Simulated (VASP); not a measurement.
Here is the system:

```
Sr3AsN
1.0
    5.09567     0.00000     0.00000
    0.00000     5.09567     0.00000
    0.00000     0.00000     5.09567
Sr As N
3 1 1
Direct
  0.00000   0.50000   0.50000
  0.50000   0.00000   0.50000
  0.50000   0.50000   0.00000
  0.00000   0.00000   0.00000
  0.50000   0.50000   0.50000
```

Computed with PBE GGA, VASP's PBE PAW potentials (set 64) (plane waves; VASP 6.6.1). Settings: EDIFF = 1E-2, 520 eV cut-off, 4×4×4 Γ-centred mesh, Gaussian smearing of 0.050 eV, potentials Sr_sv As N.

Question: What does the run give for the energy per atom (σ→0), pressure?

Answer: 
```
Item                            Value
---------------------  --------------
energy per atom (σ→0)  -4.449 eV/atom
pressure                     1.17 GPa
```

Only differences to runs with the same potentials and settings are physical.

The structure comes from a computed database's Sr3AsN entry (Pm-3m); how it stands against other phases isn't given here. The cell was not relaxed at this level. The run is one of a series of settings (EDIFF = 1E-2 against the base run), some of them coarse on purpose.
